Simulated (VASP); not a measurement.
Al3GaN4 (space group Pm): the band gap from VASP (plane waves, PAW) at several levels of theory. Gaps are without spin-orbit coupling. Each level names its cell: its own relaxed one or PBE's. A gap is the smallest over the k-mesh and a band path; hybrids may have named points in place of the path, and GW has the mesh alone. mBJ is a potential without an energy functional, so only the levels count.

```json
[
 {"level": "PBEsol (own cell)", "band gap (eV)": "3.51"},
 {"level": "r2SCAN (own cell)", "band gap (eV)": "4.16"},
 {"level": "mBJ (TB09) (PBE cell)", "band gap (eV)": "4.48"}
]
```

The cell of the PBEsol (own cell) run:

```xyz
8
Lattice="5.0410 0.0000 -0.0001 0.0000 3.1287 0.0000 -0.0035 0.0000 5.4147" Properties=species:S:1:pos:R:3 pbc="T T T"
Al     2.5209     1.5643     0.9063
Al     0.0020     1.5643     4.5205
Al     0.0041     0.0000     1.7959
Ga     2.5155     0.0000     3.6074
N      0.5585     0.0000     3.6080
N      0.6169     1.5643     0.9055
N      3.1478     1.5643     4.5491
N      3.1400     0.0000     1.7669
```

Only levels that ran to the end are used. Left out are those held back, those with too coarse a band path, GW runs whose mesh misses a band edge, hybrids' fits of cells that aren't cubic and levels without matching references; a question may draw on a part of the rest.

The structure comes from a computed database's Al3GaN4 entry (Pm); how it stands against other phases isn't given here.
